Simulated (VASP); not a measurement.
Calculation: PBE GGA, VASP's PBE PAW potentials (set 64) (plane waves; VASP 6.6.1).

The input files of a VASP run:

**KPOINTS**
```
Automatic mesh
0
G
9 9 9
```

File POSCAR:
```
VN
1
    0.0000000000     2.0624650000     2.0624650000
    2.0624650000     0.0000000000     2.0624650000
    2.0624650000     2.0624650000     0.0000000000
V N
1 1
Direct
 -0.0011170000   0.0029940000  -0.0051580000
  0.5011170000   0.4970060000   0.5051580000
```

**INCAR**
```
# general
SYSTEM   =  VN
PREC     =  Accurate
ENCUT    =  400   # plane-wave cut-off (eV)
LREAL    =  F   # projection in real space or not
LASPH    =  T

# electronic loop
EDIFF    =  1E-6   # SCF stop (eV)
NELM     =  100   # most electronic steps
ALGO     =  Normal
LMAXMIX  =  4   # l cut-off of mixed one-centre charges

# smearing
ISMEAR   =  -1   # Fermi-Dirac
SIGMA    =  0.1   # width (eV)

# functional
GGA      =  PE   # PBE

# ions
ISIF     =  2

# output
LWAVE    =  F
LCHARG   =  F
```

POTCAR, in this order: V_sv N (PBE.64 set). Program: vasp_std.

**Question.** What will the output report for the number of irreducible k-points (NKPTS), largest plane-wave count, number of space-group operations, FFT grid (NGX, NGY, NGZ)?

**Answer.** 
The number of irreducible k-points (NKPTS) comes out as 365. The largest plane-wave count is 331 and the number of space-group operations is 1. The FFT grid (NGX, NGY, NGZ) comes out as 20 × 20 × 20.

The structure comes from a computed database's VN entry; how it stands against other phases isn't given here. The cell was not relaxed at this level, atoms are displaced from their ideal sites. The run is not spin-polarised, so no magnetic state was tried. VASP warned that the highest band is occupied, so more bands are needed.
